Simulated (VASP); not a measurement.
Calculation: PBE GGA, VASP's PBE PAW potentials (set 64) (plane waves; VASP).

Input for VASP

KPOINTS:
```
Automatic mesh
0
Gamma
10 10 10
0 0 0
```

### POSCAR
```
K
1
   -2.6400000000     2.5872000000     2.5872000000
    2.6400000000    -2.5872000000     2.5872000000
    2.6400000000     2.5872000000    -2.5872000000
K
1
Direct
  0.0000000000   0.0000000000   0.0000000000
```

INCAR:
```
! general
SYSTEM = K
PREC   = Accurate
ENCUT  = 480
LREAL  = .FALSE.
LASPH  = .TRUE.

! electronic loop
EDIFF  = 1E-7
NELM   = 100
ALGO   = Normal

! smearing
ISMEAR = 1
SIGMA  = 0.1

! functional
GGA    = PE

! ions
ISIF   = 2

! output
LWAVE  = .FALSE.
LCHARG = .FALSE.
```

POTCAR, in this order: K_sv (PBE.64 set). Program: vasp_std.

What does the run give for the energy per atom (σ→0), band gap (on the k-mesh)?

| Quantity | Value |
|---|---|
| energy per atom (σ→0) | -1.042 eV/atom |
| band gap (on the k-mesh) | none (metal, semimetal or under 0.01 eV) |

### OSZICAR
```
...
DAV:   5    -0.104215121592E+01   -0.36418E-03   -0.36417E-03  2840   0.264E-01    0.212E+00
DAV:   6    -0.104212662686E+01    0.24589E-04   -0.15187E-03  2640   0.296E-01    0.131E+00
DAV:   7    -0.104246500695E+01   -0.33838E-03   -0.30965E-03  2648   0.412E-01    0.571E-02
DAV:   8    -0.104251684428E+01   -0.51837E-04   -0.14098E-04  2448   0.165E-01    0.182E-02
DAV:   9    -0.104252982890E+01   -0.12985E-04   -0.14199E-05  2432   0.309E-02    0.538E-03
DAV:  10    -0.104252939675E+01    0.43215E-06   -0.19511E-06  2688   0.122E-02    0.166E-03
DAV:  11    -0.104252936892E+01    0.27835E-07   -0.53574E-08  2240   0.290E-03
   1 F= -.10425294E+01 E0= -.10422372E+01  d E =-.876375E-03
```

The compound is K in the bcc structure. This cell was strained or had an atom moved on purpose.
